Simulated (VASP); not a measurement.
# NaTlO (space group P6_3mc): computed properties

These are PBEsol GGA, VASP's PBE PAW potentials (set 64) (plane waves; VASP) values and carry that method's errors.

| Quantity | Result |
|---|---|
| space group | P6_3mc (186) |
| cell | a = b = 3.467 Å, c = 11.417 Å, α = β = 90.00°, γ = 120.00° |
| volume per atom | 19.80 Å³/atom |
| band gap (over mesh and band path) | 0.85 eV |
| smallest direct gap (over mesh and band path) | 1.56 eV |
| band-edge character | indirect, M-K at 0.78 to Γ |
| density | 6.80 g/cm³ |
| optical Γ-point spectrum | 14i (×2, imaginary), 60, 102 (×2), 106 (×2), 220, 227, 284 (×2), 285 (×2), 355, 425 cm⁻¹ |

```
NaTlO
1.0
    3.46675     0.00000     0.00000
   -1.73337     3.00229     0.00000
    0.00000     0.00000    11.41679
Na Tl O
2 2 2
Direct
  0.66667   0.33333   0.89293
  0.33333   0.66667   0.39293
  0.33333   0.66667   0.11566
  0.66667   0.33333   0.61566
  0.00000   0.00000   0.99142
  0.00000   0.00000   0.49142
```

Unless said otherwise, spin-orbit coupling is left out, though it shifts the bands of the heavy elements here.

The structure comes from a computed database's NaTlO entry (P6_3mc); how it stands against other phases isn't given here. It was relaxed first. Symmetry was kept, so distortions that lower it aren't found. The small imaginary pair at Γ may point to such a distortion or be numerical noise, so this structure isn't shown to be a minimum.
